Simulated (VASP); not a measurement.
PbTe (rock salt): the band gap from VASP (plane waves, PAW) at several levels of theory. Gaps are without spin-orbit coupling. Each level names its cell: its own relaxed one, PBE's, or the starting one. A gap is the smallest over the k-mesh and a band path; hybrids may have named points in place of the path, and GW has the mesh alone.

```json
[
 {"level": "LDA (own cell)", "band gap (eV)": "0.56"},
 {"level": "PBE (own cell)", "band gap (eV)": "0.83"},
 {"level": "PBEsol (own cell)", "band gap (eV)": "0.65"},
 {"level": "RPBE (own cell)", "band gap (eV)": "0.97"},
 {"level": "AM05 (starting cell)", "band gap (eV)": "0.71"},
 {"level": "PBE-D3(BJ) (own cell)", "band gap (eV)": "0.74"},
 {"level": "PBE-D4 (own cell)", "band gap (eV)": "0.74"},
 {"level": "optB88-vdW (own cell)", "band gap (eV)": "0.84"},
 {"level": "rev-vdW-DF2 (own cell)", "band gap (eV)": "0.77"},
 {"level": "revTPSS (own cell)", "band gap (eV)": "0.83"},
 {"level": "SCAN (own cell)", "band gap (eV)": "0.89"},
 {"level": "r2SCAN (own cell)", "band gap (eV)": "1.09"},
 {"level": "r2SCAN+rVV10 (own cell)", "band gap (eV)": "1.03"}
]
```

The cell of the LDA (own cell) run:

```
PbTe
1.0
    0.00000     3.19159     3.19159
    3.19159     0.00000     3.19159
    3.19159     3.19159     0.00000
Te Pb
1 1
Direct
  0.50000   0.50000   0.50000
  0.00000   0.00000   0.00000
```

Only levels that ran to the end are used. Left out are those held back, those with too coarse a band path, GW runs whose mesh misses a band edge, hybrids' fits of cells that aren't cubic and levels without matching references; a question may draw on a part of the rest.

The compound is PbTe in the rock salt structure.
